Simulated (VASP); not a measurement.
# A VASP study of LaCrSb3 (LDA + U): structure first, properties next, part 3 of 10

Aim: relax LaCrSb3 with LDA + U, compute its properties on that cell and hold them against experiment. The start is a computed cell from the Materials Project.

VASP 6.6.1; LDA, DFT+U (Cr d 4 eV), spin-polarised from a ferromagnetic start; plane waves and PAW (La, Cr_pv, Sb).

Still holding for the runs below: The magnetic state follows from one typed start and may not be the lowest. The k-mesh is coarse for a metal. A U on the itinerant d states of such a compound is hard to justify; it moves the bands at the Fermi level and favours large moments.

So far, largest spin moment in the PAW sphere (μB): step 2 (relaxing cell and atoms (LDA + U)) 3.73.

### Step 3. Second relaxation

The basis stayed that of the start cell while the cell moved. A rerun from the cell reached resets it; the error of the finite cutoff stays.

File INCAR:

```
SYSTEM = LaCrSb3
PREC = Accurate
ENCUT = 400
EDIFF = 1E-06
NELM = 150
ISMEAR = 0
SIGMA = 0.05
LREAL = .FALSE.
ALGO = Normal
GGA = CA
NBANDS = 113
ISPIN = 2
MAGMOM = 0 0 0 0 3 3 3 3 0 0 0 0 0 0 0 0 0 0 0 0
LDAU = .TRUE.
LDAUTYPE = 2
LDAUL = -1 2 -1
LDAUU = 0 4 0
LDAUJ = 0 0 0
LDAUPRINT = 1
LASPH = .TRUE.
LMAXMIX = 6
AMIX = 0.2
BMIX = 1E-04
AMIX_MAG = 0.8
BMIX_MAG = 1E-04
LORBIT = 11
LWAVE = .FALSE.
LCHARG = .FALSE.
KPAR = 2
NCORE = 4
IBRION = 2
NSW = 60
ISIF = 3
EDIFFG = -0.01
```

File POSCAR:

```
LaCrSb3
1.0
   13.2134181237      0.0000000000      0.0000000000
    0.0000000000      6.0351469925      0.0000000000
    0.0000000000      0.0000000000      6.3023428545
La Cr Sb
4 4 12
Direct
    0.6918619891      0.5001707157      0.2500000000
    0.3081380109      0.4998292843      0.7500000000
    0.6918619891      0.9998292843      0.7500000000
    0.3081380109      0.0001707157      0.2500000000
    0.0932577550      0.7500000000      0.5000000000
    0.9067422450      0.2500000000      0.0000000000
    0.9067422450      0.2500000000      0.5000000000
    0.0932577550      0.7500000000      0.0000000000
    0.9331496222      0.6262861678      0.2500000000
    0.0668503778      0.3737138322      0.7500000000
    0.9331496222      0.8737138322      0.7500000000
    0.0668503778      0.1262861678      0.2500000000
    0.7718095287      0.9932486428      0.2500000000
    0.2281904713      0.0067513472      0.7500000000
    0.7718095287      0.5067513572      0.7500000000
    0.2281904713      0.4932486528      0.2500000000
    0.4990425953      0.7500000000      0.5000000000
    0.5009574047      0.2500000000      0.0000000000
    0.5009574047      0.2500000000      0.5000000000
    0.4990425953      0.7500000000      0.0000000000
```

File KPOINTS:

```
Automatic mesh
0
Gamma
2 3 3
0 0 0
```

The projector-augmented-wave data sets are La, Cr_pv and Sb (LDA family, release 64).

The run is started by

```sh
> mpirun -np 8 vasp_std
```

Output:

```text
[banner, memory and clock lines left out]
running    8 mpi-ranks, on    1 nodes
 distrk:  each k-point on    4 cores,    2 groups
 distr:  one band on    4 cores,    1 groups

 POSCAR found type information on POSCAR LaCrSb
 POSCAR found :  3 types and      20 ions
 [... a notice as in an earlier step ...]

 LDA part: xc-table for (Slater(with rela. corr.)+CA(PZ))
 , standard interpolation
 POSCAR, INCAR and KPOINTS ok, starting setup
 FFT: planning ... GRIDC
 FFT: planning ... GRID_SOFT
 FFT: planning ... GRID
 WAVECAR not read
 entering main loop
       N       E                     dE             d eps       ncg     rms          rms(c)
DAV:   1     0.156963514119E+04    0.15696E+04   -0.47217E+04  3848   0.127E+03
DAV:   2     0.202280265292E+03   -0.13674E+04   -0.12706E+04  3872   0.362E+02
DAV:   3    -0.745746911819E+02   -0.27685E+03   -0.25108E+03  4014   0.163E+02
DAV:   4    -0.120440768162E+03   -0.45866E+02   -0.40412E+02  5914   0.592E+01
DAV:   5    -0.125402960244E+03   -0.49622E+01   -0.47114E+01  6744   0.214E+01    0.384E+01
DAV:   6    -0.238875223208E+03   -0.11347E+03   -0.79701E+02  5824   0.812E+01    0.813E+01
DAV:   7    -0.105744140576E+03    0.13313E+03   -0.28799E+02  6186   0.721E+01    0.334E+01
DAV:   8    -0.116181948788E+03   -0.10438E+02   -0.10500E+02  6216   0.324E+01    0.177E+01
DAV:   9    -0.118569175436E+03   -0.23872E+01   -0.10544E+01  6776   0.103E+01    0.144E+01
DAV:  10    -0.120474250391E+03   -0.19051E+01   -0.42297E+00  6280   0.567E+00    0.904E+00
DAV:  11    -0.120611612048E+03   -0.13736E+00   -0.46507E+00  5800   0.539E+00    0.719E+00
DAV:  12    -0.119953239918E+03    0.65837E+00   -0.22274E+00  5928   0.441E+00    0.948E+00
DAV:  13    -0.120382880566E+03   -0.42964E+00   -0.36616E-01  6552   0.250E+00    0.634E+00
DAV:  14    -0.120440043599E+03   -0.57163E-01   -0.11680E-01  6232   0.101E+00    0.461E+00
DAV:  15    -0.120541681732E+03   -0.10164E+00   -0.22128E-01  5663   0.141E+00    0.186E+00
DAV:  16    -0.120545266088E+03   -0.35844E-02   -0.45665E-02  6168   0.711E-01    0.123E+00
DAV:  17    -0.120545559243E+03   -0.29315E-03   -0.52341E-03  6384   0.243E-01    0.843E-01
DAV:  18    -0.120545164055E+03    0.39519E-03   -0.19438E-03  6592   0.144E-01    0.680E-01
DAV:  19    -0.120544627756E+03    0.53630E-03   -0.14353E-03  6032   0.117E-01    0.440E-01
DAV:  20    -0.120544493710E+03    0.13405E-03   -0.12755E-03  6016   0.977E-02    0.161E-01
DAV:  21    -0.120544480230E+03    0.13479E-04   -0.27757E-04  6160   0.579E-02    0.907E-02
DAV:  22    -0.120544476771E+03    0.34589E-05   -0.49108E-05  6288   0.239E-02    0.573E-02
DAV:  23    -0.120544475561E+03    0.12105E-05   -0.24445E-05  5752   0.186E-02    0.193E-02
DAV:  24    -0.120544475836E+03   -0.27464E-06   -0.33547E-06  4320   0.854E-03
   1 F= -.12054448E+03 E0= -.12053983E+03  d E =-.120544E+03  mag=    14.9548
 curvature:   0.00 expect dE= 0.000E+00 dE for cont linesearch  0.000E+00
 trial: gam= 0.00000 g(F)=  0.169E-04 g(S)=  0.230E-04 ort = 0.000E+00 (trialstep = 0.100E+01)
 search vector abs. value=  0.399E-04
 reached required accuracy - stopping structural energy minimisation
```

It took 1.8 min on 8 MPI ranks of Intel Xeon 6975P-C (Granite Rapids), shared host; peak memory 2.4 GiB.

From OUTCAR (step 3):

```text
  LATTYP: Found a simple orthorhombic cell.
 ALAT       =     6.0351469925
 B/A-ratio  =     1.0442732981
 C/A-ratio  =     2.1894111511

 Found      8 irreducible k-points:

   dimension x,y,z NGX =    90 NGY =   40 NGZ =   42
   dimension x,y,z NGXF=   180 NGYF=   80 NGZF=   84

   ENCUT  =  400.0 eV  29.40 Ry    5.42 a.u.  21.55  9.84 10.28*2*pi/ulx,y,z

   NELECT =     152.0000    total number of electrons

atom =   5  type =  2  l = 2

 onsite density matrix

spin component  1

  0.8101 -0.0000 -0.0000 -0.0593  0.0000
 -0.0000  0.7557 -0.0040 -0.0000 -0.0636
 -0.0000 -0.0040  0.8634 -0.0000  0.0095
 -0.0593 -0.0000 -0.0000  0.7425  0.0000
  0.0000 -0.0636  0.0095  0.0000  0.8055

spin component  2

  0.0596  0.0000 -0.0000  0.0312 -0.0000
  0.0000  0.0652  0.0063 -0.0000  0.0329
 -0.0000  0.0063  0.0342 -0.0000  0.0009
  0.0312 -0.0000 -0.0000  0.0768  0.0000
 -0.0000  0.0329  0.0009  0.0000  0.0474

 occupancies and eigenvectors

  o =  0.0214  v =  0.0000  0.0000  0.0000  0.0000  0.0000  0.0000 -0.6053  0.2420  0.0000  0.7584      0.0000  0.0000  0.0000  0.0000  0.0000  0.0000  0.0000  0.0000  0.0000  0.0000
  o =  0.0344  v =  0.0000  0.0000  0.0000  0.0000  0.0000  0.0000  0.0714  0.9653  0.0000 -0.2511      0.0000  0.0000  0.0000  0.0000  0.0000  0.0000  0.0000  0.0000  0.0000  0.0000
  o =  0.0359  v =  0.0000  0.0000  0.0000  0.0000  0.0000 -0.7958  0.0000 -0.0000  0.6055 -0.0000      0.0000  0.0000  0.0000  0.0000  0.0000  0.0000  0.0000  0.0000  0.0000  0.0000
  o =  0.0910  v =  0.0000  0.0000  0.0000  0.0000  0.0000  0.0000  0.7928  0.0978  0.0000  0.6016      0.0000  0.0000  0.0000  0.0000  0.0000  0.0000  0.0000  0.0000  0.0000  0.0000
  o =  0.1005  v =  0.0000  0.0000  0.0000  0.0000  0.0000 -0.6055  0.0000  0.0000 -0.7958  0.0000      0.0000  0.0000  0.0000  0.0000  0.0000  0.0000  0.0000  0.0000  0.0000  0.0000
  o =  0.7080  v = -0.5026 -0.0000  0.0000 -0.8645 -0.0000  0.0000  0.0000  0.0000  0.0000  0.0000      0.0000  0.0000  0.0000  0.0000  0.0000  0.0000  0.0000  0.0000  0.0000  0.0000
  o =  0.7123  v =  0.0000 -0.8254  0.0134  0.0000 -0.5643  0.0000  0.0000  0.0000  0.0000  0.0000      0.0000  0.0000  0.0000  0.0000  0.0000  0.0000  0.0000  0.0000  0.0000  0.0000
  o =  0.8437  v = -0.0000  0.5073  0.4562  0.0000 -0.7311  0.0000  0.0000  0.0000  0.0000  0.0000      0.0000  0.0000  0.0000  0.0000  0.0000  0.0000  0.0000  0.0000  0.0000  0.0000
  o =  0.8446  v =  0.8645  0.0000  0.0000 -0.5026 -0.0000  0.0000  0.0000  0.0000  0.0000  0.0000      0.0000  0.0000  0.0000  0.0000  0.0000  0.0000  0.0000  0.0000  0.0000  0.0000
  o =  0.8686  v =  0.0000  0.2477 -0.8898 -0.0000 -0.3834  0.0000  0.0000  0.0000  0.0000  0.0000      0.0000  0.0000  0.0000  0.0000  0.0000  0.0000  0.0000  0.0000  0.0000  0.0000

atom =   6  type =  2  l = 2

 onsite density matrix

spin component  1

  0.8101  0.0000 -0.0000  0.0593  0.0000
  0.0000  0.7557  0.0040 -0.0000  0.0636
 -0.0000  0.0040  0.8634 -0.0000  0.0095
  0.0593 -0.0000 -0.0000  0.7425 -0.0000
  0.0000  0.0636  0.0095 -0.0000  0.8055

spin component  2

  0.0596 -0.0000 -0.0000 -0.0312 -0.0000
 -0.0000  0.0652 -0.0063 -0.0000 -0.0329
 -0.0000 -0.0063  0.0342 -0.0000  0.0009
 -0.0312 -0.0000 -0.0000  0.0768 -0.0000
 -0.0000 -0.0329  0.0009 -0.0000  0.0474

 occupancies and eigenvectors

  o =  0.0214  v =  0.0000  0.0000  0.0000  0.0000  0.0000  0.0000 -0.6053 -0.2420  0.0000 -0.7584      0.0000  0.0000  0.0000  0.0000  0.0000  0.0000  0.0000  0.0000  0.0000  0.0000
  o =  0.0344  v =  0.0000  0.0000  0.0000  0.0000  0.0000  0.0000 -0.0714  0.9653 -0.0000 -0.2511      0.0000  0.0000  0.0000  0.0000  0.0000  0.0000  0.0000  0.0000  0.0000  0.0000
  o =  0.0359  v =  0.0000  0.0000  0.0000  0.0000  0.0000 -0.7958  0.0000 -0.0000 -0.6055 -0.0000      0.0000  0.0000  0.0000  0.0000  0.0000  0.0000  0.0000  0.0000  0.0000  0.0000
  o =  0.0910  v =  0.0000  0.0000  0.0000  0.0000  0.0000  0.0000 -0.7928  0.0978 -0.0000  0.6016      0.0000  0.0000  0.0000  0.0000  0.0000  0.0000  0.0000  0.0000  0.0000  0.0000
  o =  0.1005  v =  0.0000  0.0000  0.0000  0.0000  0.0000  0.6055  0.0000 -0.0000 -0.7958 -0.0000      0.0000  0.0000  0.0000  0.0000  0.0000  0.0000  0.0000  0.0000  0.0000  0.0000
  o =  0.7080  v =  0.5026 -0.0000 -0.0000 -0.8645  0.0000  0.0000  0.0000  0.0000  0.0000  0.0000      0.0000  0.0000  0.0000  0.0000  0.0000  0.0000  0.0000  0.0000  0.0000  0.0000
  o =  0.7123  v =  0.0000  0.8254  0.0134 -0.0000 -0.5643  0.0000  0.0000  0.0000  0.0000  0.0000      0.0000  0.0000  0.0000  0.0000  0.0000  0.0000  0.0000  0.0000  0.0000  0.0000
  o =  0.8437  v =  0.0000  0.5073 -0.4562  0.0000  0.7311  0.0000  0.0000  0.0000  0.0000  0.0000      0.0000  0.0000  0.0000  0.0000  0.0000  0.0000  0.0000  0.0000  0.0000  0.0000
  o =  0.8446  v =  0.8645 -0.0000  0.0000  0.5026 -0.0000  0.0000  0.0000  0.0000  0.0000  0.0000      0.0000  0.0000  0.0000  0.0000  0.0000  0.0000  0.0000  0.0000  0.0000  0.0000
  o =  0.8686  v =  0.0000 -0.2477 -0.8898  0.0000 -0.3834  0.0000  0.0000  0.0000  0.0000  0.0000      0.0000  0.0000  0.0000  0.0000  0.0000  0.0000  0.0000  0.0000  0.0000  0.0000

atom =   7  type =  2  l = 2

 onsite density matrix

spin component  1

  0.8101 -0.0000  0.0000 -0.0593  0.0000
 -0.0000  0.7557 -0.0040 -0.0000 -0.0636
  0.0000 -0.0040  0.8634 -0.0000  0.0095
[...]
83       8.8105      0.00000
     84       9.1300      0.00000
     85       9.2897      0.00000
     86       9.3682      0.00000
    ...

 k-point     3 :       0.0000    0.3333    0.0000
  band No.  band energies     occupation
    ...
     80       7.6279      1.00000
     81       8.1423      1.00000
     82       8.1577      1.00000
     83       8.1845      1.00000
     84       8.4778      0.99973
     85       9.1319      0.00000
     86       9.1875      0.00000
     87       9.2180      0.00000
     88       9.7322      0.00000
     89       9.9233      0.00000
    ...

 k-point     4 :       0.5000    0.3333    0.0000
  band No.  band energies     occupation
    ...
     80       7.5927      1.00000
     81       8.0309      1.00000
     82       8.1627      1.00000
     83       8.2650      1.00000
     84       8.5513      0.91640
     85       9.0978      0.00000
     86       9.1452      0.00000
     87       9.1841      0.00000
     88       9.6430      0.00000
     89       9.6730      0.00000
    ...

  Total       -0.0925832     -0.0055942     -0.0308394      0.0000000      0.0000000      0.0000000
  in kB       -0.2951465     -0.0178337     -0.0983130      0.0000000      0.0000000      0.0000000
  external PRESSURE =      -0.1370977 kB  Pullay stress =       0.0000000 kB

  energy-cutoff  :      400.00
  volume of cell :      502.58
      direct lattice vectors                 reciprocal lattice vectors
    13.213418124  0.000000000  0.000000000     0.075680645  0.000000000  0.000000000
     0.000000000  6.035146992  0.000000000     0.000000000  0.165696047  0.000000000
     0.000000000  0.000000000  6.302342854     0.000000000  0.000000000  0.158671152

 POSITION                                       TOTAL-FORCE (eV/Angst)
 -----------------------------------------------------------------------------------
      9.14186      3.01860      1.57559        -0.002461      0.003854      0.000000
      4.07156      3.01654      4.72676         0.002461     -0.003854      0.000000
      9.14186      6.03412      4.72676        -0.002461     -0.003854     -0.000000
      4.07156      0.00103      1.57559         0.002461      0.003854      0.000000
      1.23225      4.52636      3.15117         0.003293      0.000000     -0.000000
     11.98116      1.50879      0.00000        -0.003293     -0.000000     -0.000000
     11.98116      1.50879      3.15117        -0.003293     -0.000000      0.000000
      1.23225      4.52636      0.00000         0.003293      0.000000      0.000000
     12.33010      3.77973      1.57559         0.000411      0.001515      0.000000
      0.88332      2.25542      4.72676        -0.000411     -0.001515      0.000000
     12.33010      5.27299      4.72676         0.000411     -0.001515      0.000000
      0.88332      0.76216      1.57559        -0.000411      0.001515      0.000000
     10.19824      5.99440      1.57559        -0.006571      0.003140      0.000000
      3.01518      0.04075      4.72676         0.006571     -0.003140      0.000000
     10.19824      3.05832      4.72676        -0.006571     -0.003140     -0.000000
      3.01518      2.97683      1.57559         0.006571      0.003140      0.000000
      6.59406      4.52636      3.15117        -0.000458      0.000000      0.000000
      6.61936      1.50879      0.00000         0.000458     -0.000000      0.000000
      6.61936      1.50879      3.15117         0.000458      0.000000     -0.000000
      6.59406      4.52636      0.00000        -0.000458      0.000000     -0.000000
 -----------------------------------------------------------------------------------
    total drift:                               -0.000008      0.000000      0.000000

  FREE ENERGIE OF THE ION-ELECTRON SYSTEM (eV)
  ---------------------------------------------------
  free  energy   TOTEN  =      -120.5444758356 eV

  energy  without entropy=     -120.5351770717  energy(sigma->0) =     -120.53982645

 total charge
# of ion       s       p       d       f       tot
--------------------------------------------------
    1        2.027   5.628   0.782   0.158   8.596
    2        2.027   5.628   0.782   0.158   8.596
    3        2.027   5.628   0.782   0.158   8.596
    4        2.027   5.628   0.782   0.158   8.596
    5        0.254   6.209   4.236   0.000  10.699
    6        0.254   6.209   4.236   0.000  10.699
    7        0.254   6.209   4.236   0.000  10.699
    8        0.254   6.209   4.236   0.000  10.699
    9        1.174   1.277   0.046   0.000   2.498
   10        1.174   1.277   0.046   0.000   2.498
   11        1.174   1.277   0.046   0.000   2.498
   12        1.174   1.277   0.046   0.000   2.498
   13        1.145   1.359   0.026   0.000   2.530
   14        1.145   1.359   0.026   0.000   2.530
   15        1.145   1.359   0.026   0.000   2.530
   16        1.145   1.359   0.026   0.000   2.530
   17        1.186   1.255   0.034   0.000   2.475
   18        1.186   1.255   0.034   0.000   2.475
   19        1.186   1.255   0.034   0.000   2.475
   20        1.186   1.255   0.034   0.000   2.475
--------------------------------------------------
tot         23.150  62.915  20.495   0.634 107.193

 magnetization (x)
# of ion       s       p       d       f       tot
--------------------------------------------------
    1       -0.002  -0.002   0.009   0.007   0.012
    2       -0.002  -0.002   0.009   0.007   0.012
    3       -0.002  -0.002   0.009   0.007   0.012
    4       -0.002  -0.002   0.009   0.007   0.012
    5        0.030   0.023   3.680   0.000   3.733
    6        0.030   0.023   3.680   0.000   3.733
    7        0.030   0.023   3.680   0.000   3.733
    8        0.030   0.023   3.680   0.000   3.733
    9       -0.007  -0.132   0.008   0.000  -0.131
   10       -0.007  -0.132   0.008   0.000  -0.131
   11       -0.007  -0.132   0.008   0.000  -0.131
   12       -0.007  -0.132   0.008   0.000  -0.131
   13       -0.005  -0.056   0.006   0.000  -0.056
   14       -0.005  -0.056   0.006   0.000  -0.056
   15       -0.005  -0.056   0.006   0.000  -0.056
   16       -0.005  -0.056   0.006   0.000  -0.056
   17        0.001   0.009   0.001   0.000   0.012
   18        0.001   0.009   0.001   0.000   0.012
   19        0.001   0.009   0.001   0.000   0.012
   20        0.001   0.009   0.001   0.000   0.012
--------------------------------------------------
tot          0.071  -0.628  14.811   0.027  14.280

[... 5 parts as in an earlier step ...]

[... 10 further parts left out ...]
[key lines of the parts left out:]
E-fermi :   8.6001
```

Little changed from the start: no atom moved by 0.005 Å and no cell edge by 0.1 %.

Numbers from this step:

* free energy (TOTEN): -120.5445 eV
* energy at zero smearing: -120.5398 eV
* Fermi energy: 8.600 eV
* pressure: -0.01371 GPa
* SCF cycles over all ionic steps: 24

It ends with a largest force of 0.007 eV/Å and a pressure of -0.01 GPa. The volume moved by under 0.01 %: the run met its threshold at the first step.

(Continued in part 4 of 10.)

[Lines on the potential files, build, host, timing and source positions are cut from VASP's logs without a mark.]

[Logs are printed without paths, hosts, clocks, repeated set-up lines and the standing remarks that a program may print on its own settings, such as how far it seeks lower states.]

[Hosts, paths, dates, database ids (printed as entryN), source tags and the programs' standing remarks are cut or masked in the printed files.]

[A measured line is paired with the nearest computed mode of its activity, which favours agreement.]

[In band tables of VASP the shares of atoms and orbitals are scaled to a sum of 1 inside the atoms' spheres.]
